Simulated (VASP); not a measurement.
Level of theory: PBEsol GGA, VASP's PBE PAW potentials (set 64) (plane waves; VASP).

The input files of a VASP run:

**KPOINTS**
```
Automatic
0
G
4 4 3
0 0 0
```

**INCAR**
```
# general
SYSTEM  = Al2Se3
PREC    = Accurate
ENCUT   = 400   # plane-wave cut-off (eV)
LREAL   = .False.
LASPH   = .True.   # aspherical one-centre terms

# electronic loop
EDIFF   = 1E-6   # SCF stop (eV)
NELM    = 100   # most electronic steps
ALGO    = Normal
LMAXMIX = 4   # l cut-off of mixed one-centre charges

# smearing
ISMEAR  = 0
SIGMA   = 0.05

# functional
GGA     = PS

# ions
IBRION  = 2
NSW     = 60   # most ionic steps
ISIF    = 3   # ions, shape and volume
EDIFFG  = -0.02

# output
LWAVE   = .False.
LCHARG  = .False.
```

POSCAR:
```
Al2Se3
1
    5.8653760960    -3.3663889458    -0.0000581378
    5.8653760960     3.3663889458    -0.0000581378
   -3.7852693791     0.0000000000     6.2758308576
Al Se
4 6
Direct
  0.5551760738   0.3622182562   0.8703886879
  0.3622182562   0.5551760738   0.3703886879
  0.8648814868   0.7353675338   0.8837689908
  0.7353675338   0.8648814868   0.3837689908
  0.9194894273   0.0930614297   0.0169261645
  0.0930614297   0.9194894273   0.5169261645
  0.2403131173   0.4072860634   0.9834363001
  0.4072860634   0.2403131173   0.4834363001
  0.5632995108   0.7591071010   0.9954798566
  0.7591071010   0.5632995108   0.4954798566
```

POTCAR, in this order: Al Se (PBE.64 set). Program: vasp_std.

### Question
What will the output report for the number of irreducible k-points (NKPTS), largest plane-wave count, number of space-group operations, FFT grid (NGX, NGY, NGZ)?

### Answer

```yaml
number of irreducible k-points (NKPTS): 17
largest_plane_wave_count: 4520
number_of_space_group_operations: 2
FFT grid (NGX, NGY, NGZ): 48 × 48 × 48
```

The structure comes from a computed database's Al2Se3 entry (Cc); how it stands against other phases isn't given here. This run relaxes it. Symmetry was kept, so distortions that lower it aren't found. The start is the result of an earlier pass.
